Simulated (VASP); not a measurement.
VASP runs on Rb (bcc) share one base input (PBE GGA, plane waves, VASP's PBE PAW potentials (set 64)) and change the settings named in each case.

INCAR:
```
SYSTEM = Rb
PREC = Accurate; ENCUT = 400; LREAL = .FALSE.
LASPH = .TRUE.
EDIFF = 1E-6; NELM = 100; ALGO = Normal
LMAXMIX = 4
ISMEAR = 1; SIGMA = 0.1
GGA = PE
ISIF = 2
LWAVE = .FALSE.; LCHARG = .FALSE.
```

POSCAR:
```
Rb
1
   -2.8073410000     2.8831920000     2.7872310000
    2.8073410000    -2.8831920000     2.7872310000
    2.8073410000     2.8831920000    -2.7872310000
Rb
1
Direct
  0.0000000000   0.0000000000   0.0000000000
```

**KPOINTS**
```
Automatic mesh
0
Gamma
8 8 8
0 0 0
```

POTCAR, in this order: Rb_sv (PBE.64 set). Program: vasp_std.

```
change                               pressure (GPa)  electronic steps
-----------------------------------  --------------  ----------------
base run                                       0.03                10
AMIX = 1.0, BMIX = 0.0001, IMIX = 1            0.02                15
AMIX = 0.1, BMIX = 3.0, IMIX = 1              -0.10                79
AMIX = 0.2, BMIX = 3.0, IMIX = 1              -0.06                50
AMIX = 0.6, BMIX = 3.0, IMIX = 1              -0.01                24
AMIX = 0.2, BMIX = 1.0, IMIX = 4               0.02                10
```

The crystal is bcc Rb with its cell strained to orthorhombic symmetry (Immm) and not relaxed. Mixing settings don't change the self-consistent solution: the lower pressures under slow mixing come from runs that met EDIFF before the density had fully settled.
